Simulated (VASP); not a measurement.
# HfSi₃₁C₃₁: zero-field splitting by spin-spin coupling

HfSi₃₁C₃₁, defect, 63 atoms in the cell. PBE, spin-spin zero-field splitting; PAW potentials Si, C, Hf_pv (PBE set).

Spin moment (muB): 2.

## Input

INCAR.step1:
```
SYSTEM = HfSi31C31
PREC = Accurate
ENCUT = 450
EDIFF = 1E-6
NELM = 200
ALGO = Normal
ISMEAR = 0
SIGMA = 0.01
LREAL = Auto
LASPH = .True.
LMAXMIX = 4
LORBIT = 11
LWAVE = .True.
LCHARG = .False.
GGA = PE
ISYM = 0
ISPIN = 2
MAGMOM = 0.0317 0.0317 0.0317 0.0317 0.0317 0.0317 0.0317 0.0317 0.0317 0.0317 0.0317 0.0317 0.0317 0.0317 0.0317 0.0317 0.0317 0.0317 0.0317 0.0317 0.0317 0.0317 0.0317 0.0317 0.0317 0.0317 0.0317 0.0317 0.0317 0.0317 0.0317 0.0317 0.0317 0.0317 0.0317 0.0317 0.0317 0.0317 0.0317 0.0317 0.0317 0.0317 0.0317 0.0317 0.0317 0.0317 0.0317 0.0317 0.0317 0.0317 0.0317 0.0317 0.0317 0.0317 0.0317 0.0317 0.0317 0.0317 0.0317 0.0317 0.0317 0.0317 0.0317
NBANDS = 153
IBRION = 2
NSW = 80
EDIFFG = -0.01
NUPDOWN = 2
```

INCAR.step2, as INCAR.step1 but for:
```
- LREAL = Auto
- LASPH = .True.
- LWAVE = .True.
- LCHARG = .False.
- ISYM = 0
- IBRION = 2
- NSW = 80
- EDIFFG = -0.01
+ ISYM = 3
+ LASPH = True
+ LCHARG = False
+ LDMATRIX = True
+ LREAL = False
+ LWAVE = False
+ PRECFOCK = Fast
```

KPOINTS:
```
k-points
0
Gamma
  1 1 1
```

POSCAR.step1:
```
HfSi31C31
1.0
    8.7600000000      0.0000000000      0.0000000000
    0.0000000000      8.7600000000      0.0000000000
    0.0000000000      0.0000000000      8.7600000000
Si C Hf
31 31 1
Direct
    0.0013007400      0.2495751700      0.2487854300
    0.2468842000      0.0002335600      0.2489399400
    0.2503577500      0.2502644100     -0.0015804400
    0.0019678900      0.0012366000      0.5009683500
   -0.0013521400      0.2495349000      0.7493756500
    0.2495265300     -0.0012832300      0.7504961700
    0.2502616800      0.2504170900      0.4994224300
    0.0014737700      0.5002143200     -0.0031253700
   -0.0007307200      0.7499349300      0.2511019700
    0.2496567100      0.4997145100      0.2492433600
    0.2507597600      0.7494890600     -0.0006888700
   -0.0008472100      0.5006353700      0.4993915800
   -0.0019131200      0.7507108000      0.7491993900
    0.2504075400      0.5004267000      0.7513739800
    0.2511923900      0.7493435700      0.4998100600
    0.4985269300      0.0019147600      0.0005041400
    0.5015918000      0.2496358500      0.2476607900
    0.7517485300      0.0001063000      0.2501520400
    0.7500633100      0.2507359300      0.0006086000
    0.4981843200      0.0012407500      0.4993961700
    0.4994668400      0.2519719500      0.7510508700
    0.7496139400     -0.0021191700      0.7501845200
    0.7506149000      0.2499080600      0.4985775800
    0.4990973900      0.4985671000      0.0002458900
    0.5009354100      0.7511705500      0.2491641200
    0.7502682900      0.5006325000      0.2494165000
    0.7498304700      0.7524245100      0.0002341600
    0.5010079400      0.4995036100      0.5000476700
    0.4980430000      0.7499713800      0.7513610500
    0.7523960000      0.5013660300      0.7507840800
    0.7500604600      0.7493151000      0.4998170400
    0.1256995800      0.1241037200      0.1260652100
    0.1238765800      0.3729689000      0.3738446400
    0.3730988800      0.1234334100      0.3762923900
    0.3747715200      0.3752495200      0.1263220500
    0.1264373300      0.1244239800      0.6265166300
    0.1254390400      0.3750038000      0.8755046800
    0.3733725700      0.1241026200      0.8748765500
    0.3756960100      0.3745753100      0.6248546600
    0.1261066600      0.6266115300      0.1258757200
    0.1264479700      0.8745384000      0.3746501900
    0.3753634200      0.6246563100      0.3744210800
    0.3768860100      0.8747703400      0.1238972400
    0.1255563900      0.6270956600      0.6250922500
    0.3764056800      0.6245001700      0.8744391400
    0.3742125300      0.8748362900      0.6270962900
    0.6236809400      0.1268689900      0.1238488000
    0.6247330900      0.3759541000      0.3757194800
    0.8753219500      0.1231171600      0.3754135100
    0.8738329200      0.3779325400      0.1247563600
    0.6252154300      0.1236909800      0.6244533300
    0.6235262100      0.3761204700      0.8747009400
    0.8756423100      0.1242185100      0.8744279200
    0.8764705300      0.3738907600      0.6229435600
    0.6254637400      0.6236971100      0.1244983300
    0.6260406200      0.8740655300      0.3760028000
    0.8742223500      0.6267016900      0.3765126700
    0.8744618800      0.8747565900      0.1240503000
    0.6252283100      0.6263118400      0.6233484500
    0.6260473200      0.8734886600      0.8740185800
    0.8729592400      0.6274029100      0.8750670100
    0.8752794000      0.8742281800      0.6262180000
   -0.0024008900      0.0000304400      0.0025190900
```

Commands (each step's output is kept before the next begins):
```
cat potpaw_PBE.64/Si/POTCAR potpaw_PBE.64/C/POTCAR potpaw_PBE.64/Hf_pv/POTCAR > POTCAR
cp INCAR.step1 INCAR
cp POSCAR.step1 POSCAR
mpirun -np 4 vasp_gam > vasp.out
cp CONTCAR POSCAR
rm WAVECAR CHG
cp INCAR.step2 INCAR
mpirun -np 4 vasp_gam > vasp.out
```

## Result

- D (MHz): 56
- D (cm^-1): 0.002
- E (MHz): 7

Limits: The spin-orbit part of D isn't included; other total spins weren't compared; the defect repeats every 8.8 Å, so neighbours still act on it; the spin is spread over the host, so D depends on the cell.

VASP 6.6.1 took 1038 s on 4 cores (Intel Xeon Platinum 8488C (Sapphire Rapids)), a shared host.
